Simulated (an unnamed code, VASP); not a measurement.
## SnGe: VASP beside the unnamed code

Wanted: the spread between two codes on one cell, functional and k mesh. The cell is taken from a series of runs on this material, whose earlier steps may have relaxed, scaled, displaced or heated it; both programs get it as it stands.

Method: plane waves, with VASP 6.6.1 beside it; zone-centre phonons at PBEsol, in the unnamed code.

### Step 1. The starting structure

The cell holds 2 atoms: 1 Ge and 1 Sn. Cell: a = 4.300 Å, b = 4.267 Å, c = 25.300 Å, α = 90.0°, β = 90.0°, γ = 120.2°. Vacuum lies along c.

### Step 2. The unnamed code: zone-centre phonons, PBEsol

The unnamed code runs on its PAW soft_1 files.

Second derivatives magnify differences that forces hide, and they need a tight electronic threshold.

Contents of input.yaml:

```yaml
crystal:
  lattice:
    - [4.2995433708, 0.0, 0.0]
    - [-2.1497716854, 3.686278646, 0.0]
    - [0.0, 0.0, 25.3]
  atoms:
    - { symbol: Ge, position: [0.3327852022, 0.6655704044, 0.4102198775] }
    - { symbol: Sn, position: [0.6672147978, 0.3344295956, 0.3802939565] }
  periodic: [true, true, false]
kpoints:
  mp_grid: { grid: [9, 9, 1] }
hamiltonian:
  xc: pbesol
  pseudopotentials: { kind: paw, paw: { folder: soft_1 }, xc_functional: pbe }
scf:
  occupations: { method: gaussian, width: 0.01 }
output:
  eigenvalues: true
phonons:
  method: dfpt
```

Started as:

```sh
> dft run input.yaml --threads 4 --pin off --max-ram 16384MiB --backend cpu --events-out ev --progress --plain --runs-dir out
```

Numbers of over 12 decimals in the logs are rounded to 6 here.

What it wrote:

```text
zone centre: on kpoints.mp_grid the ground state, and the responses unless they are solved on pairs of k-points, stand on 25 of the mesh's 81 k-points, reduced under 2 symmetry operations, with k and −k counted as one. Each operation leaves every solved displacement unchanged or reverses it
Engine: dft, aarch64-unknown-linux-gnu
Pseudopotentials: kind: paw
Pseudopotential: Ge, paw, valence charge 14, recommended cutoff 420 eV (normal), soft_1/Ge.paw
Pseudopotential: Sn, paw, valence charge 14, recommended cutoff 420 eV (normal), soft_1/Sn.paw
Functional definition: PBEsol
  exchange = pbesol_x
  correlation = pbesol_c
Crystal: 2 atoms, lattice volume = 400.988 Å³
Basis set: ecut = 420 eV, 7811 PW (Γ), exchange–correlation on 60×60×360 points (8 copies of the dense FFT grid, shifted against one another)
Bands: 18, of which v1, the nominal top of the filled ones, is band 14 counted from 1 (13 counted from 0)
Symmetry: 2 space group operations
k-points: 25 of 81 (time reversal used)
Non-local potential: Ge, projectors of the file, l = 0: 2, l = 1: 2, l = 2: 3, l = 3: 1
Non-local potential: Sn, projectors of the file, l = 0: 2, l = 1: 2, l = 2: 2, l = 3: 1
PAW form: soft (Blöchl's): semilocal exchange-correlation on the pseudo side does not see the compensation charge
PAW frozen core: Ge, regenerated for the run's functional, and the local potential with it (the file was generated under x = pbe(κ = 0.804, μ = 0.219515), c = pbe(β = 0.066725))
PAW frozen core: Sn, regenerated for the run's functional, and the local potential with it (the file was generated under x = pbe(κ = 0.804, μ = 0.219515), c = pbe(β = 0.066725))
PAW one-centre angular grid: Ge, 590 points (default); XC on 64 Gauss nodes
PAW one-centre angular grid: Sn, 590 points (default); XC on 64 Gauss nodes
Initial density: superposition of atomic densities (neutral atoms: chi_scale 0, normalization atom)
Initial wavefunctions: pseudopotential atomic-orbital guess
Functional: x = pbesol(κ = 0.804, μ = 0.123457), c = pbesol(β = 0.046)
iter 1 solved again at ethr=2.78e-3 eV; its pass at ethr=3.10e-3 eV (dr2=7.79e-1 eV) is discarded
SCF iter   1: F=—  HF=-10202.390334 eV  |F-HF|=—  |Δ(HF+E_count)|=         —  Δρ=1.04e-2  dr2=7.89e-1  ethr=2.78e-3  ⟨swp⟩=1.2  Hψ=4046  notcnv=0
preconditioner: auto → Resta (q_TF=auto, 1.751 Å⁻¹)  ε∞=1.4  [insulator: Δε(μ)=0.455 eV  Ē_g=8.166 eV  σ=0.010 eV  W_gap=1.00  n_scr=32 (ndim 8)  ℏωp=5.2 eV  f_vac=0.781  D(μ)=0.00/eV (n_scr^D=0)  ε∞_Penn≈1.4  vacuum switching on, ρ_ref=4.8e-3 e/Å³]
SCF iter   2: F=—  HF=-10202.237084 eV  |F-HF|=—  |Δ(HF+E_count)|=   1.53e-1  Δρ=5.44e-3  dr2=3.55e-1  ethr=2.78e-3  ⟨swp⟩=4.7  Hψ=1114  notcnv=0
preconditioner: auto → LDOS  [insulator: Δε(μ)=0.037 eV  Ē_g=7.930 eV  σ=0.010 eV  W_gap=0.99  n_scr=32 (ndim 8)  ℏωp=5.2 eV  f_vac=0.787  D(μ)=0.17/eV (n_scr^D=2)  ε∞_Penn≈1.4  β→1.0]
SCF iter   3: F=—  HF=-10202.206849 eV  |F-HF|=—  |Δ(HF+E_count)|=   3.02e-2  Δρ=2.88e-3  dr2=2.15e-1  ethr=1.27e-3  ⟨swp⟩=5.0  Hψ=1363  notcnv=0
SCF iter   4: F=—  HF=-10202.174782 eV  |F-HF|=—  |Δ(HF+E_count)|=   3.21e-2  Δρ=5.73e-4  dr2=2.58e-3  ethr=7.70e-4  ⟨swp⟩=4.0  Hψ=963  notcnv=0
SCF iter   5: F=—  HF=-10202.174134 eV  |F-HF|=—  |Δ(HF+E_count)|=   6.48e-4  Δρ=1.64e-4  dr2=7.52e-5  ethr=9.22e-6  ⟨swp⟩=5.3  Hψ=1290  notcnv=0
SCF iter   6: F=—  HF=-10202.174157 eV  |F-HF|=—  |Δ(HF+E_count)|=   2.28e-5  Δρ=5.37e-5  dr2=8.13e-6  ethr=2.69e-7  ⟨swp⟩=2.6  Hψ=962  notcnv=0
SCF iter   7: F=—  HF=-10202.174159 eV  |F-HF|=—  |Δ(HF+E_count)|=   2.38e-6  Δρ=8.65e-6  dr2=2.22e-7  ethr=2.90e-8  ⟨swp⟩=3.0  Hψ=948  notcnv=0
SCF iter   8: F=—  HF=-10202.174105 eV  |F-HF|=—  |Δ(HF+E_count)|=   5.35e-5  Δρ=2.18e-6  dr2=1.92e-8  ethr=7.93e-10  ⟨swp⟩=3.2  Hψ=1044  notcnv=0
SCF iter   9: F=—  HF=-10202.174105 eV  |F-HF|=—  |Δ(HF+E_count)|=   4.77e-8  Δρ=5.59e-7  dr2=9.20e-10  ethr=6.85e-11  ⟨swp⟩=2.8  Hψ=834  notcnv=0
SCF iter  10: F=—  HF=-10202.174105 eV  |F-HF|=—  |Δ(HF+E_count)|=   4.79e-9  Δρ=8.19e-8  dr2=2.66e-11  ethr=3.29e-12  ⟨swp⟩=3.0  Hψ=774  notcnv=0
SCF iter  11: F=-10202.174105 eV  HF=-10202.174105 eV  |F-HF|=9.82e-11  |Δ(HF+E_count)|=  2.91e-10  Δρ=2.28e-8  dr2=1.76e-12  ethr=1.00e-12  ⟨swp⟩=12.3  Hψ=3060  notcnv=0
SCF 1 converged in 11 iterations: F = -10202.174105 eV  dr2 = 1.76e-12
  greatest PAW one-centre occupation: 0.998 electrons in one spin orbital (limit 2), on the Ge atom at site 0 (counted from 0), in its partial waves of l = 2
DFPT response loops at Γ: preconditioner auto → none (the input reference at scf.mixing.eps_inf says where Resta's filter doesn't serve); β = 0.50; Broyden in place of MSR1
SCF converged after 11 iterations
Free energy (F): -10202.174105 eV
Harris-Foulkes:  -10202.174105 eV  (|F-HF|=9.82e-11)
Internal energy: -10202.174105 eV  (E = F + TS)
E sigma→0 (E₀):  -10202.174105 eV
Fermi energy:    -4.411948 eV
--- Per-component energies (eV) ---
  E_band       = -614.151528
  E_kinetic    = 259.702266
  E_local      = -28507.198075  (includes V_loc(G=0)·N_el)
  E_nonlocal   = 364.325081
  E_hartree    = 14011.860574
  E_xc         = -194.545233
  E_vxc        = -143.729294  (∫ρ·V_xc dr)
  E_paw        = -6265.883383  (= ΣΔE_a)
  E_vpaw       = -610.972989  (= ΣTr[D̂ρ^β])
  E_aug_tail   = 0.000310  (compensation charges beyond the density's cutoff)
  E_ewald      = 10128.361578
  E_core_change = 1.202777  (= ΣΔE_core)
  E_smearing   = -0.000000  (= −TS)
  E_closure    = -0.000000  (closes the sum)
  Σ components = -10202.174105   (vs F -10202.174105, Δ=0.00e0)
--- Band table (eV; the first three rows and the last of 25) ---
  k-point 0: bands = [... 10 lower, -14.8665, -7.7344, -4.7144, -4.6327, -3.9162, -2.1802, -0.7131, -0.6756]
  k-point 1: bands = [... 10 lower, -14.7420, -7.8460, -5.7714, -4.9729, -2.8579, -2.1222, -0.7954, -0.2584]
  k-point 2: bands = [... 10 lower, -14.3746, -8.6164, -6.3276, -5.4826, -2.6924, -2.1511, -0.2232, 0.3257]
  k-point 24: bands = [... 10 lower, -13.4848, -10.3368, -6.9591, -5.6586, -3.1337, -0.4721 (-0.4721°), -0.1628, 0.5645]
  ° read free of the cell's end (the report's vacuum.weakly_bound_levels)
--- Phonons (Γ-DFPT): 6 representative perturbations + reference, on 25 of 81 k-points (Σ response iterations 23) ---
  k mesh reduced under 2 symmetry operations, with k and −k counted as one. Each operation leaves every solved displacement unchanged or reverses it
  ASR residual: 7.056e-5 → 0.000e0 eV/Å²; symmetrization residual: 1.237e-5 eV/Å²
  ASR residual per site (eV/Å²): 1.91e-5 7.06e-5
  Γ frequencies (cm⁻¹): 0.00 0.00 0.00 143.72 238.33 239.20
  non-analytic LO–TO correction: not included (Born effective charges unavailable; polar crystals: no LO–TO splitting at Γ)
```

Wall time 37 s (4 threads of Arm Neoverse V1, shared host); peak memory 1.2 GiB.

In the SCF lines HF is the Harris–Foulkes energy and dr2 the Hartree energy of the density residual, in eV; the loop may stop once dr2 is under the threshold and the program's other checks hold. Hψ counts applications of the Hamiltonian.

(Part 1 of 3 ends here.)

[Lines on the potential files, build, host, timing and source positions are cut from VASP's logs without a mark.]

[Logs are printed without paths, hosts, clocks, repeated set-up lines and the standing remarks that a program may print on its own settings, such as how far it seeks lower states.]

[Hosts, paths, dates, database ids (printed as entryN), source tags and the programs' standing remarks are cut or masked in the printed files.]
